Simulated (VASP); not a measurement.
All values below come from PBEsol GGA, VASP's PBE PAW potentials (set 64) (plane waves; VASP 6.6.1).

A VASP calculation is set up with these files.

INCAR:
```
SYSTEM = GeO2
PREC = Accurate
ENCUT = 520
EDIFF = 1E-6
NELM = 100
ALGO = Normal
LREAL = .FALSE.
LASPH = .TRUE.
ISMEAR = 0
SIGMA = 0.05
GGA = PS
LMAXMIX = 4
LWAVE = .FALSE.
LCHARG = .FALSE.
IBRION = 2
ISIF = 3
NSW = 60
EDIFFG = -0.02
```

POSCAR:
```
GeO2
1
    4.4242315743     0.0000000000     0.0000000000
    0.0000000000     4.4242315743     0.0000000000
    0.0000000000     0.0000000000     2.8872586393
Ge O
2 4
Direct
  1.0000000000   0.0000000000   0.0000000000
  0.5000000000   0.5000000000   0.5000000000
  0.3062297162   0.3062297162   0.0000000000
  0.8062297162   0.1937702838   0.5000000000
  0.1937702838   0.8062297162   0.5000000000
  0.6937702838   0.6937702838   1.0000000000
```

KPOINTS:
```
Automatic mesh
0
Gamma
5 5 7
0 0 0
```

POTCAR, in this order: Ge_d O (PBE.64 set). Program: vasp_std.

Question: What does the run give for the energy per atom (σ→0), band gap (on the k-mesh)?

Answer: 
energy per atom (σ→0): -6.860 eV/atom
band gap (on the k-mesh): 1.57 eV

File OSZICAR:
```
...
DAV:   7    -0.412137907264E+02    0.33835E-02   -0.13545E+00  1698   0.695E+00    0.269E+00
DAV:   8    -0.411672918933E+02    0.46499E-01   -0.16545E-01  2187   0.544E+00    0.519E-01
DAV:   9    -0.411605177237E+02    0.67742E-02   -0.36521E-02  2248   0.323E+00    0.153E-01
DAV:  10    -0.411607247676E+02   -0.20704E-03   -0.23174E-03  1775   0.383E-01    0.653E-02
DAV:  11    -0.411607339832E+02   -0.92156E-05   -0.11855E-04  2095   0.197E-01    0.195E-02
DAV:  12    -0.411607325987E+02    0.13845E-05   -0.12070E-05  2182   0.835E-02    0.476E-03
DAV:  13    -0.411607328340E+02   -0.23528E-06   -0.66861E-06  2144   0.238E-02
   1 F= -.41160733E+02 E0= -.41160733E+02  d E =-.411607E+02
```

The compound is GeO2 in the rutile structure. It was relaxed first. The start is the result of an earlier pass.
